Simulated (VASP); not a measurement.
Wanted: the native input for a VASP 6.6.1 run.

* Task: single point
* Functional: PBE
* Dispersion: TS
* Potentials or basis: VASP PAW PBE potentials, release 64 (Ni, C)
* Cutoff: 520 eV
* k mesh: 12 × 12 × 1
* Occupations: fermi-dirac, width 0.05 eV
* Spin: collinear spin, ferromagnetic start
* Starting moments: [1.0, 1.0, 1.0, 1.0, 1.0, 0.0, 0.0] μB
* Further INCAR settings: ALGO = Normal; EDIFF = 1e-06

The structure of Ni5C2 lies in POSCAR:

```
Ni5C2
1.0
    2.4920000000      0.0000000000      0.0000000000
   -1.2460000000      2.1581353062      0.0000000000
    0.0000000000      0.0000000000     24.1360000000
Ni C
5 2
Direct
    0.0000000000      0.0000000000      0.2693072589
    0.3333333333      0.6666666667      0.3535797149
    0.6666666667      0.3333333333      0.4378521710
    0.0000000000      0.0000000000      0.5221246271
    0.3333333333      0.6666666667      0.6063970832
    0.3333333333      0.6666666667      0.7306927411
    0.6666666667      0.3333333333      0.7306927411
```

The cell was built by a generator and needn't be a form met in nature.

One way to write it, as run:

INCAR

```
PREC     = Accurate       # precision mode
ENCUT    = 520            # plane-wave cutoff, eV
EDIFF    = 1E-6           # SCF threshold, eV
ISMEAR   = -1             # smearing method
SIGMA    = 0.05           # smearing width, eV
LREAL    = F              # projectors in reciprocal space
LASPH    = T              # aspherical terms in the spheres
NELM     = 150            # most SCF steps
ALGO     = Normal         # electronic algorithm
ISIF     = 2              # what is computed and relaxed
LWAVE    = F              # write WAVECAR
LCHARG   = T              # write CHGCAR
ISPIN    = 2              # spin polarisation
MAGMOM   = 1 1 1 1 1 0 0  # initial moments
LORBIT   = 11             # projections on sites
LMAXMIX  = 4              # l up to which the mixer works
GGA      = PE             # functional
IVDW     = 2              # dispersion correction
LELF     = T              # ELF
LVHAR    = T            
LVACPOTAV= T
```

KPOINTS

```
regular mesh
0
Gamma
  12 12 1
```

Potentials or basis: VASP PAW PBE potentials, release 64 (Ni, C).

The run is started by

```console
$ cat potpaw_PBE.64/Ni/POTCAR potpaw_PBE.64/C/POTCAR > POTCAR
$ mpirun -np 1 vasp_std > vasp.out
```

It gave:

```yaml
Largest_force: 0.484 eV/Å
Band_gap_on_the_k_mesh: none (metal or under the smearing width)
Net_moment: 3.44 μB per cell
Site_moments: Ni +0.70, +0.71, +0.68, +0.69; C -0.00, +0.01 μB
Valence_electrons_inside_the_program's_atomic_spheres: Ni 9.16, 9.29, 9.30, 9.18; C 2.61
Hirshfeld_charges: Ni -0.01, +0.00, -0.00, +0.01; C -0.00 e
Dispersion_energy_per_atom: -0.546 eV
```

Caveat: atom-pairwise D2, TS and ULG terms overbind metals.

Run time: 6.8 min on 1 thread of Intel(R) Xeon(R) 6975P-C (Granite Rapids) (shared host), peak memory 0.37 GiB.
